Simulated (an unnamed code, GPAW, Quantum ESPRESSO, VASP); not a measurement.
## CaCu2P2 (I4/mmm, 5 atoms in the cell) computed with different codes at matched settings

Self-consistent single point, at a second geometry (lattice scaled by 0.98). First geometry:

```
Ca(CuP)2
1.0
   -2.00325     2.00325     4.83650
    2.00325    -2.00325     4.83650
    2.00325     2.00325    -4.83650
Ca Cu P
1 2 2
Direct
  0.00000   0.00000   0.00000
  0.75000   0.25000   0.50000
  0.25000   0.75000   0.50000
  0.61878   0.61878   0.00000
  0.38122   0.38122   0.00000
```

Shared settings, as the unnamed code writes them: kpoints.mp_grid.grid = 9 9 9; scf.occupations.method = gaussian; scf.occupations.width = 0.1 eV. Potentials and cutoffs stand in the table.

```json
[
 {"code": "VASP", "model": "LDA (PZ), VASP's LDA PAW potentials (set 64)", "ΔF from the first geometry (meV/atom)": "-14.3", "pressure (GPa)": "-0.56", "largest force (eV/Å)": "0.020", "cutoff": "300 eV"},
 {"code": "GPAW", "model": "LDA (Perdew-Wang 92), GPAW PAW datasets LDA (gpaw-data 1.0.1)", "ΔF from the first geometry (meV/atom)": "-11.8", "pressure (GPa)": "0.83", "largest force (eV/Å)": "0.036", "cutoff": "800 eV"},
 {"code": "unnamed code", "model": "LDA (PW92), PAW files made with PBE", "ΔF from the first geometry (meV/atom)": "-17.4", "pressure (GPa)": "0.05", "largest force (eV/Å)": "0.078", "cutoff": "default"},
 {"code": "Quantum ESPRESSO", "model": "LDA (PZ), PSlibrary PAW (LDA) pseudopotentials", "ΔF from the first geometry (meV/atom)": "-16.6", "pressure (GPa)": "0.03", "largest force (eV/Å)": "0.072", "cutoff": "55 Ry"}
]
```

For VASP the energy change implies a higher mean pressure, against the two pressures, than for the other programs: a sign of finite-basis (Pulay) stress.

No clean gap comes from VASP, GPAW, the unnamed code and Quantum ESPRESSO: levels at the Fermi energy touch, overlap or are partly filled at this smearing.

On the unnamed code's run: spin polarisation is off.

The spread over the programs that give each value: ΔF from the first geometry within 5.6 meV/atom; pressure within 1.39 GPa; largest force within 0.058 eV/Å.

The unnamed code's pressure is given at a fixed set of plane waves, as the other plane-wave codes print theirs; with its correction for the finite basis it is 0.10 GPa. The same LDA comes in different parametrisations, which differ slightly.

VASP's run is marked for a possible Pulay error in its stress at this cutoff; no cutoff test was made.

The starting cell comes from a database of computed structures (which also holds hypothetical and non-ambient phases and stackings), without a prior relaxation at this level. For this run, on top of that: lattice scaled by 0.98.

Left out of this page: Elk, FLEUR and SIESTA (not drawn, or without a comparable value).

Keys are those of the unnamed code.
